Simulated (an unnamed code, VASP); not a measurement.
# V2CF2: VASP beside the unnamed code, part 2 of 2

Wanted: the spread between two codes on one cell, functional and k mesh. The cell is taken from a series of runs on this material, whose earlier steps may have relaxed, scaled, displaced or heated it; both programs get it as it stands.

VASP 6.6.1 and the unnamed code.

So far: The starting structure; the unnamed code: zone-centre phonons, PBE; VASP: zone-centre phonons, PBE.

## 3. VASP: zone-centre phonons, PBE (continued)

Level of this step: PBE, no spin polarisation; plane waves and PAW (C, V_sv, F) (VASP).

Numbers of over 12 decimals in the logs are rounded to 6 here.

OUTCAR, selected parts (step 3):

```text
ion  position               nearest neighbor table
   1  0.000  0.000  0.301-   3 2.00   2 2.00   3 2.00   2 2.00   3 2.00   2 2.00
   2  0.333  0.667  0.332-   1 2.00   1 2.00   1 2.00   4 2.15   4 2.15   4 2.15   3 2.67   3 2.67
                             3 2.67
   3  0.667  0.333  0.270-   1 2.00   1 2.00   1 2.00   5 2.15   5 2.15   5 2.15   2 2.67   2 2.67
                             2 2.67
   4  0.667  0.333  0.371-   2 2.15   2 2.15   2 2.15
   5  0.333  0.667  0.232-   3 2.15   3 2.15   3 2.15

  LATTYP: Found a hexagonal cell.
 ALAT       =     2.9855046023
 C/A-ratio  =    11.1203981982

 Subroutine GETGRP returns: Found 12 space group operations
 (whereof  6 operations were pure point group operations)

The static configuration has the point symmetry C_3v.
 The point group associated with its full space group is D_3d.

 Found     37 irreducible k-points:

   k-points           NKPTS =     37   k-points in BZ     NKDIM =     37   number of bands    NBANDS=     28

   dimension x,y,z NGX =    24 NGY =   24 NGZ =  270
   dimension x,y,z NGXF=    48 NGYF=   48 NGZF=  540

   ENCUT  =  600.0 eV  44.10 Ry    6.64 a.u.   5.96  5.96 66.31*2*pi/ulx,y,z

   NELECT =      44.0000    total number of electrons

 k-points in reciprocal lattice and weights: Automatic mesh
   0.00000000  0.00000000  0.00000000       0.003
   0.05555556  0.00000000  0.00000000       0.019
   0.11111111  0.00000000  0.00000000       0.019
   0.16666667 -0.00000000  0.00000000       0.019
   0.22222222 -0.00000000  0.00000000       0.019
   0.27777778 -0.00000000  0.00000000       0.019
   0.33333333  0.00000000  0.00000000       0.019
   0.38888889  0.00000000  0.00000000       0.019
   0.44444444 -0.00000000  0.00000000       0.019
[...]
0.33333333  0.27777778  0.00000000       0.037
   0.33333333  0.33333333  0.00000000       0.006

 average (electrostatic) potential at core
       1 -57.7725       2 -84.3374       3 -84.3374       4 -83.9548       5 -83.9548

[...]
POSITION                                       TOTAL-FORCE (eV/Angst)
 -----------------------------------------------------------------------------------
      0.00000      0.00000     10.00000         0.000000     -0.000000     -0.000000
     -0.00000      1.72368     11.01970        -0.000000     -0.000000      0.051960
      1.49275      0.86184      8.98030        -0.000000     -0.000000     -0.051960
      1.49275      0.86184     12.30082         0.000000     -0.000000      0.019168
     -0.00000      1.72368      7.69918        -0.000000      0.000000     -0.019168
 -----------------------------------------------------------------------------------
    total drift:                                0.000000      0.000000     -0.000401

 Eigenvectors and eigenvalues of the dynamical matrix
 ----------------------------------------------------

   1 f  =   22.813544 THz   143.341726 2PiTHz  760.977926 cm-1    94.349196 meV
             X         Y         Z           dx          dy          dz
      0.000000  0.000000 10.000000    -0.719567   -0.623924   -0.000000
     -0.000000  1.723682 11.019697     0.161361    0.139913   -0.000000
      1.492752  0.861841  8.980303     0.161361    0.139913   -0.000000
      1.492752  0.861841 12.300822     0.022129    0.019188    0.000000
     -0.000000  1.723682  7.699178     0.022129    0.019188    0.000000

   2 f  =   22.813544 THz   143.341726 2PiTHz  760.977926 cm-1    94.349196 meV
             X         Y         Z           dx          dy          dz
      0.000000  0.000000 10.000000     0.623924   -0.719567   -0.000000
     -0.000000  1.723682 11.019697    -0.139913    0.161361    0.000000
      1.492752  0.861841  8.980303    -0.139913    0.161361    0.000000
      1.492752  0.861841 12.300822    -0.019188    0.022129    0.000000
     -0.000000  1.723682  7.699178    -0.019188    0.022129   -0.000000

   3 f  =   18.970269 THz   119.193717 2PiTHz  632.780070 cm-1    78.454694 meV
             X         Y         Z           dx          dy          dz
      0.000000  0.000000 10.000000    -0.000000   -0.000000   -0.959038
     -0.000000  1.723682 11.019697     0.000000   -0.000000    0.183080
      1.492752  0.861841  8.980303     0.000000   -0.000000    0.183080
      1.492752  0.861841 12.300822     0.000000    0.000000    0.081272
     -0.000000  1.723682  7.699178    -0.000000    0.000000    0.081272

   4 f  =   15.762177 THz    99.036678 2PiTHz  525.769627 cm-1    65.187096 meV
             X         Y         Z           dx          dy          dz
      0.000000  0.000000 10.000000    -0.000000    0.000000   -0.000000
     -0.000000  1.723682 11.019697     0.000000   -0.000000   -0.545470
      1.492752  0.861841  8.980303     0.000000   -0.000000    0.545470
      1.492752  0.861841 12.300822     0.000000    0.000000    0.449958
     -0.000000  1.723682  7.699178    -0.000000    0.000000   -0.449958

   5 f  =   14.008263 THz    88.016512 2PiTHz  467.265354 cm-1    57.933494 meV
             X         Y         Z           dx          dy          dz
      0.000000  0.000000 10.000000    -0.000000    0.000000   -0.035692
     -0.000000  1.723682 11.019697     0.000000   -0.000000   -0.362703
      1.492752  0.861841  8.980303     0.000000   -0.000000   -0.362703
      1.492752  0.861841 12.300822     0.000000    0.000000    0.606473
     -0.000000  1.723682  7.699178    -0.000000    0.000000    0.606473

   6 f  =    8.711165 THz    54.733866 2PiTHz  290.573196 cm-1    36.026468 meV
             X         Y         Z           dx          dy          dz
      0.000000  0.000000 10.000000    -0.000000   -0.000000   -0.000000
     -0.000000  1.723682 11.019697     0.000000    0.000000   -0.449958
      1.492752  0.861841  8.980303    -0.000000   -0.000000    0.449958
      1.492752  0.861841 12.300822    -0.000000   -0.000000   -0.545470
     -0.000000  1.723682  7.699178     0.000000    0.000000    0.545470

   7 f  =    8.315432 THz    52.247399 2PiTHz  277.372950 cm-1    34.389847 meV
             X         Y         Z           dx          dy          dz
      0.000000  0.000000 10.000000     0.000000   -0.000000   -0.000000
     -0.000000  1.723682 11.019697     0.498197    0.431954    0.000000
      1.492752  0.861841  8.980303    -0.498197   -0.431954   -0.000000
      1.492752  0.861841 12.300822    -0.192947   -0.167291    0.000000
     -0.000000  1.723682  7.699178     0.192947    0.167291   -0.000000

   8 f  =    8.315432 THz    52.247399 2PiTHz  277.372950 cm-1    34.389847 meV
             X         Y         Z           dx          dy          dz
      0.000000  0.000000 10.000000     0.000000    0.000000    0.000000
     -0.000000  1.723682 11.019697     0.431954   -0.498197   -0.000000
      1.492752  0.861841  8.980303    -0.431954    0.498197    0.000000
      1.492752  0.861841 12.300822    -0.167291    0.192947   -0.000000
     -0.000000  1.723682  7.699178     0.167291   -0.192947    0.000000

   9 f  =    6.806961 THz    42.769396 2PiTHz  227.055770 cm-1    28.151315 meV
             X         Y         Z           dx          dy          dz
      0.000000  0.000000 10.000000    -0.087939   -0.076251   -0.000000
     -0.000000  1.723682 11.019697    -0.259545   -0.225047   -0.000000
      1.492752  0.861841  8.980303    -0.259545   -0.225047   -0.000000
      1.492752  0.861841 12.300822     0.462801    0.401287    0.000000
     -0.000000  1.723682  7.699178     0.462801    0.401287   -0.000000

  10 f  =    6.806961 THz    42.769396 2PiTHz  227.055770 cm-1    28.151315 meV
             X         Y         Z           dx          dy          dz
      0.000000  0.000000 10.000000    -0.076251    0.087939   -0.000000
     -0.000000  1.723682 11.019697    -0.225047    0.259545   -0.000000
      1.492752  0.861841  8.980303    -0.225047    0.259545    0.000000
      1.492752  0.861841 12.300822     0.401287   -0.462801    0.000000
     -0.000000  1.723682  7.699178     0.401287   -0.462801    0.000000

  11 f  =    6.072916 THz    38.157254 2PiTHz  202.570661 cm-1    25.115550 meV
             X         Y         Z           dx          dy          dz
      0.000000  0.000000 10.000000    -0.000000   -0.000000    0.000000
     -0.000000  1.723682 11.019697    -0.192949   -0.167288   -0.000000
      1.492752  0.861841  8.980303     0.192949    0.167288   -0.000000
      1.492752  0.861841 12.300822    -0.498204   -0.431946    0.000000
     -0.000000  1.723682  7.699178     0.498204    0.431946   -0.000000

  12 f  =    6.072916 THz    38.157254 2PiTHz  202.570661 cm-1    25.115550 meV
             X         Y         Z           dx          dy          dz
      0.000000  0.000000 10.000000    -0.000000   -0.000000   -0.000000
     -0.000000  1.723682 11.019697    -0.167288    0.192949   -0.000000
      1.492752  0.861841  8.980303     0.167288   -0.192949    0.000000
      1.492752  0.861841 12.300822    -0.431946    0.498204    0.000000
     -0.000000  1.723682  7.699178     0.431946   -0.498204    0.000000

  13 f/i=    0.016513 THz     0.103756 2PiTHz    0.550821 cm-1     0.068293 meV
             X         Y         Z           dx          dy          dz
      0.000000  0.000000 10.000000     0.000000   -0.000000    0.281021
     -0.000000  1.723682 11.019697     0.000000   -0.000000    0.578730
      1.492752  0.861841  8.980303     0.000000   -0.000000    0.578730
      1.492752  0.861841 12.300822     0.000000   -0.000000    0.354381
     -0.000000  1.723682  7.699178     0.000000   -0.000000    0.354381

  14 f/i=    0.019060 THz     0.119759 2PiTHz    0.635780 cm-1     0.078827 meV
             X         Y         Z           dx          dy          dz
      0.000000  0.000000 10.000000     0.130864   -0.249538   -0.000000
     -0.000000  1.723682 11.019697     0.269362   -0.513635   -0.000000
      1.492752  0.861841  8.980303     0.269362   -0.513635   -0.000000
      1.492752  0.861841 12.300822     0.163495   -0.311762   -0.000000
     -0.000000  1.723682  7.699178     0.163495   -0.311762   -0.000000

  15 f/i=    0.019060 THz     0.119759 2PiTHz    0.635780 cm-1     0.078827 meV
             X         Y         Z           dx          dy          dz
      0.000000  0.000000 10.000000    -0.249538   -0.130864   -0.000000
     -0.000000  1.723682 11.019697    -0.513635   -0.269362   -0.000000
      1.492752  0.861841  8.980303    -0.513635   -0.269362   -0.000000
      1.492752  0.861841 12.300822    -0.311762   -0.163495   -0.000000
     -0.000000  1.723682  7.699178    -0.311762   -0.163495   -0.000000

 ELASTIC MODULI CONTR FROM IONIC RELAXATION (kBar)
 Direction    XX          YY          ZZ          XY          YZ          ZX
 --------------------------------------------------------------------------------
 XX        -150.4619    -81.2446   -266.9370     -0.0000     84.4322      0.0000
 YY         -81.2446   -150.4619   -266.9370     -0.0000    -84.4322     -0.0000
 ZZ        -266.9370   -266.9370   -615.6244     -0.0000     -0.0000     -0.0000
 XY          -0.0000     -0.0000     -0.0000    -34.6086     -0.0000     89.2992
 YZ          84.4322    -84.4322     -0.0000     -0.0000   -277.5677     -0.0000
 ZX           0.0000     -0.0000     -0.0000     89.2992     -0.0000   -314.6829
 --------------------------------------------------------------------------------
```

This run has no spin polarisation, so a moment on V, if there is one, isn't seen.

## 4. Comparison

Known differences besides the potentials themselves: the unnamed code cuts the interaction across the vacuum, VASP repeats the sheet without a dipole correction; the cutoff is 420 eV in the unnamed code and 600 eV in VASP. Total energies have different zeros and are not compared.

Compared:

```
                    quantity  unnamed  VASP  difference
  optical mode 1 to 2 (cm⁻¹)   197.5  202.6     -2.49 %
  optical mode 3 to 4 (cm⁻¹)   220.0  227.1     -3.10 %
  optical mode 5 to 6 (cm⁻¹)   273.6  277.4     -1.37 %
       optical mode 7 (cm⁻¹)   291.6  290.6     +0.37 %
       optical mode 8 (cm⁻¹)   453.4  467.3     -2.96 %
       optical mode 9 (cm⁻¹)   525.1  525.8     -0.12 %
      optical mode 10 (cm⁻¹)   634.0  632.8     +0.19 %
optical mode 11 to 12 (cm⁻¹)   758.2  761.0     -0.36 %
```

Modes are paired by rising frequency, not by their patterns, so a pair may set unlike modes beside each other; they are those without the splitting of longitudinal modes. Where the cell holds vacuum, a pressure given here is an average over it and none of the material.

## 5. Results

```json
{
  "r.m.s. difference of the optical zone-centre modes, each program's sorted by frequency (zone-centre phonons, PBE)": "5.7 cm⁻¹",
  "difference in optical mode 3 to 4 (zone-centre phonons, PBE)": "-3.1 %"
}
```

In words: The r.m.s. difference of the optical zone-centre modes, each program's sorted by frequency is 5.7 cm⁻¹ (zone-centre phonons, PBE). Among the rows given in per cent, the largest difference of the zone-centre phonons, PBE pair is in optical mode 3 to 4, -3.1 %. How closely two codes agree says nothing of how well the functional describes the real material.

Measured cost of the runs behind these results (DFPT phonons, PBE, V2CF2, 5 atoms, k-mesh 18×18×1), on shared hosts:

| program | cutoff | hardware | wall time |
| --- | --- | --- | --- |
| VASP | 600 eV | 2 MPI ranks of Intel Xeon 6975P-C (Granite Rapids) | not given |
| unnamed code | 420 eV | 8 threads of Arm Neoverse V2 | 1.8 min |

[Lines on the potential files, build, host, timing and source positions are cut from VASP's logs without a mark.]

[Logs are printed without paths, hosts, clocks, repeated set-up lines and the standing remarks that a program may print on its own settings, such as how far it seeks lower states.]

[Hosts, paths, dates, database ids (printed as entryN), source tags and the programs' standing remarks are cut or masked in the printed files.]

[VASP runs that did not converge can be left out without a line of their own.]
